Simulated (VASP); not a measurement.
These are optB88-vdW, VASP's PBE PAW potentials (set 64) (plane waves; VASP 6.6.1) values and carry that method's errors.

VASP input:

KPOINTS:
```
Regular mesh
0
Gamma
 13 13 13
0 0 0
```

### POSCAR
```
Cr
1
    2.7870957070     0.0000000000     0.0000000000
    0.0000000000     2.7870957070     0.0000000000
    0.0000000000     0.0000000000     2.7870957070
Cr
2
Direct
  0.0000000000   0.0000000000   0.0000000000
  0.5000000000   0.5000000000   0.5000000000
```

INCAR:
```
SYSTEM = Cr
PREC = Accurate; ENCUT = 520; LREAL = .False.
LASPH = .True.
EDIFF = 1E-7; NELM = 100; ALGO = Normal
LMAXMIX = 4
ISMEAR = 1; SIGMA = 0.1
GGA = BO; LUSE_VDW = .True.; AGGAC = 0.0
PARAM1 = 0.1833333333; PARAM2 = 0.22
MAGMOM = 0.7 -0.7
ISPIN = 2
ISIF = 2
LWAVE = .False.; LCHARG = .False.; LORBIT = 10
```

POTCAR, in this order: Cr_pv (PBE.64 set). Program: vasp_std.

Estimate the energy per atom (σ→0), cell moment, pressure, band gap (on the k-mesh).

```
Property                                                     Value
------------------------  ----------------------------------------
energy per atom (σ→0)                               -6.371 eV/atom
cell moment                                                0.00 μB
band gap (on the k-mesh)  none (metal, semimetal or under 0.01 eV)
pressure                                                 15.98 GPa
```

File OSZICAR:
```
...
DAV:  25    -0.127420508731E+02   -0.23899E-04   -0.55655E-03  7120   0.700E-01    0.132E-02
DAV:  26    -0.127420558651E+02   -0.49920E-05   -0.92617E-04  6848   0.264E-01    0.122E-02
DAV:  27    -0.127420560575E+02   -0.19245E-06   -0.57440E-04  6768   0.196E-01    0.110E-02
DAV:  28    -0.127420581132E+02   -0.20557E-05   -0.19608E-05  5440   0.699E-02    0.371E-03
DAV:  29    -0.127420581979E+02   -0.84657E-07   -0.10860E-04  7168   0.907E-02    0.123E-03
DAV:  30    -0.127420582943E+02   -0.96414E-07   -0.12974E-05  6776   0.313E-02    0.945E-04
DAV:  31    -0.127420582693E+02    0.25001E-07   -0.24867E-07  3872   0.624E-03
   1 F= -.12742058E+02 E0= -.12742223E+02  d E =0.494102E-03  mag=    -0.0000
```

This is bcc Cr, started in antiferromagnetic order. Both site moments fell to zero in the run, so these values are for a non-magnetic state. This cell is one point of a volume scan, at 0.94 of the reference volume.
